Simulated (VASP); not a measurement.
# AlBiTe3 (Pm-3m) in VASP: a series of runs, part 2 of 2

VASP 6.6.1. Earlier steps stand in the parts before.

**4. Relaxation of cell and atoms, LDA**

Input file INCAR:

```
PREC = Accurate
ENCUT = 600
EDIFF = 1E-6
ISMEAR = 0
SIGMA = 0.1
LREAL = False
LASPH = True
NELM = 80
ALGO = Normal
ISIF = 3
LWAVE = False
LCHARG = False
GGA = CA
IBRION = 2
NSW = 100
EDIFFG = -0.003
```

Input file KPOINTS:

```
Automatic mesh
0
Gamma
  6 6 6
```

Input file POSCAR:

```
AlBiTe3
1.0
    5.3350000000      0.0000000000      0.0000000000
    0.0000000000      5.3350000000      0.0000000000
    0.0000000000      0.0000000000      5.3350000000
Bi Al Te
1 1 3
Direct
    0.0000000000      0.0000000000      0.0000000000
    0.5000000000      0.5000000000      0.5000000000
    0.5000000000      0.5000000000      0.0000000000
    0.5000000000      0.0000000000      0.5000000000
    0.0000000000      0.5000000000      0.5000000000
```

Potentials or basis: VASP PAW LDA potentials, release 64 (Bi_d, Al, Te).

Run with:

```
> cat potpaw_LDA.64/Bi_d/POTCAR potpaw_LDA.64/Al/POTCAR potpaw_LDA.64/Te/POTCAR > POTCAR
> mpirun -np 1 vasp_std > vasp.out
```

OUTCAR:

```text
PREC = Accurate
   ENCUT = 600
   EDIFF = 1E-6
   ISMEAR = 0
   LREAL = False
   LASPH = True
   NELM = 80
   ISIF = 3
   GGA = CA
   IBRION = 2
   NSW = 100
   EDIFFG = -0.003

 ion  position               nearest neighbor table
   1  0.000  0.000  0.000-   3 3.77   4 3.77   5 3.77   4 3.77   5 3.77   3 3.77   5 3.77   5 3.77
                             3 3.77   4 3.77   4 3.77   3 3.77
   2  0.500  0.500  0.500-   3 2.67   4 2.67   5 2.67   3 2.67   4 2.67   5 2.67
   3  0.500  0.500  0.000-   2 2.67   2 2.67   1 3.77   1 3.77   1 3.77   1 3.77
   4  0.500  0.000  0.500-   2 2.67   2 2.67   1 3.77   1 3.77   1 3.77   1 3.77
   5  0.000  0.500  0.500-   2 2.67   2 2.67   1 3.77   1 3.77   1 3.77   1 3.77

  LATTYP: Found a simple cubic cell.
 ALAT       =     5.3350000000

  Lattice vectors:

 A1 = (   5.3350000000,   0.0000000000,   0.0000000000)
 A2 = (   0.0000000000,   5.3350000000,   0.0000000000)
 A3 = (   0.0000000000,   0.0000000000,   5.3350000000)

Analysis of symmetry for initial positions (statically):
[... 222 lines left out ...]
 fundamental gap:      0.0690323752
 Fermi energy:         7.0365624323

 k-point     1 :       0.0000    0.0000    0.0000
  band No.  band energies     occupation
      1     -16.0471      2.00000
      2     -16.0471      2.00000
      3     -16.0461      2.00000
      4     -16.0461      2.00000
      5     -16.0461      2.00000
      6      -6.4803      2.00000
[... 527 lines left out ...]
--------------------------------------- Ionic step        3  -------------------------------------------

 number of electron      36.0000002 magnetization

 Free energy of the ion-electron system (eV)
  ---------------------------------------------------
  ext. energy  EPLUGINS =         0.00000000
  ---------------------------------------------------
  free energy    TOTEN  =       -19.31261595 eV

  energy without entropy =      -19.28979542  energy(sigma->0) =      -19.30120569

 E-fermi :   6.7638     XC(G=0):  -9.9289

 val. band max:        6.7131988746   @ k =   0.3333   0.3333   0.0000
 cond. band min:       6.7798992523   @ k =   0.3333   0.3333   0.1667
 fundamental gap:      0.0667003777
 Fermi energy:         6.7638089008

 k-point     1 :       0.0000    0.0000    0.0000
  band No.  band energies     occupation
      1     -16.3304      2.00000
      2     -16.3304      2.00000
      3     -16.3293      2.00000
      4     -16.3293      2.00000
      5     -16.3293      2.00000
      6      -6.5972      2.00000
[... 521 lines left out ...]
  FREE ENERGIE OF THE ION-ELECTRON SYSTEM (eV)
  ---------------------------------------------------
  free  energy   TOTEN  =       -19.3126159497 eV

  energy  without entropy=      -19.2897954241  energy(sigma->0) =      -19.30120569

 reached required accuracy - stopping structural energy minimisation
```

OSZICAR:

```text
N       E                     dE             d eps       ncg     rms          rms(c)
DAV:   1     0.272604556329E+03    0.27260E+03   -0.16443E+04   880   0.162E+03
DAV:   2     0.773254137159E+01   -0.26487E+03   -0.25973E+03   956   0.340E+02
DAV:   3    -0.187156816867E+02   -0.26448E+02   -0.25569E+02  1118   0.111E+02
DAV:   4    -0.197687556976E+02   -0.10531E+01   -0.10409E+01  1086   0.235E+01
[... 23 lines left out ...]
DAV:   3    -0.193135922667E+02    0.18233E-01   -0.54962E-02  1140   0.232E+00    0.176E-01
DAV:   4    -0.193127249779E+02    0.86729E-03   -0.30518E-03  1244   0.514E-01    0.147E-01
DAV:   5    -0.193126377398E+02    0.87238E-04   -0.13894E-04   946   0.877E-02    0.901E-02
DAV:   6    -0.193126160394E+02    0.21700E-04   -0.82745E-05   948   0.562E-02    0.192E-02
DAV:   7    -0.193126159497E+02    0.89687E-07   -0.46371E-06   884   0.205E-02
   3 F= -.19312616E+02 E0= -.19301206E+02  d E =-.105962E+00
```

It took 2 min on 1 thread of Intel Xeon Platinum 8375C at 2.90GHz (Ice Lake), shared host; peak memory 0.32 GiB.

What came out:

```
Free energy                            : -19.3126 eV
Relaxed volume                         : 28.38 Å³/atom
Relaxed cell                           : a = 5.216 Å, b = 5.216 Å, c = 5.216 Å, α = 90.00°, β = 90.00°, γ = 90.00°
Space group after relaxing (to 0.05 Å) : Pm-3m (No. 221)
Energy gained by relaxing              : 21.2 meV/atom
Ionic steps                            : 3
Pressure after relaxing                : 0.0 GPa
Band gap on the k mesh                 : none (metal or under the smearing width)
```

The path:
```csv
step,energy change (eV),largest force (eV/Å),pressure (GPa),volume (Å³)
1,0.0000,0.0000,-3.21,151.85
2,-0.0939,0.0000,1.28,138.85
3,-0.1060,0.0000,0.00,141.92
```

Final structure:
```xyz
5
Lattice="5.2161 0.0000 0.0000 0.0000 5.2161 0.0000 0.0000 0.0000 5.2161" Properties=species:S:1:pos:R:3 pbc="T T T"
Bi    0.0000    0.0000    0.0000
Al    2.6080    2.6080    2.6080
Te    2.6080    2.6080    0.0000
Te    2.6080    0.0000    2.6080
Te    0.0000    2.6080    2.6080
```

Caveat: spin-orbit coupling is left out, which moves the levels of the heavy elements.

**5. The runs side by side**

| task | cell | k mesh | cutoff (eV) | gap on the mesh (eV) | pressure (GPa) |
| --- | --- | --- | --- | --- | --- |
| single point | Pm-3m, 30.37 Å³/atom | 4 × 4 × 4 | 520 | none | -3.1 |
| single point | Pm-3m, 28.26 Å³/atom | 6 × 6 × 6 | 520 | none | 0.2 |
| relaxation of cell and atoms | relaxed | 6 × 6 × 6 | 600 | none | 0.0 |

Alike in all rows: level LDA; potentials or basis VASP PAW LDA potentials, release 64 (Bi_d, Al, Te); no spin polarisation; smearing gaussian 0.1 eV.

Caveats: spin-orbit coupling is left out, which moves the levels of the heavy elements.

Total energies depend on the potentials used, so only differences within one code and one set of settings carry meaning.
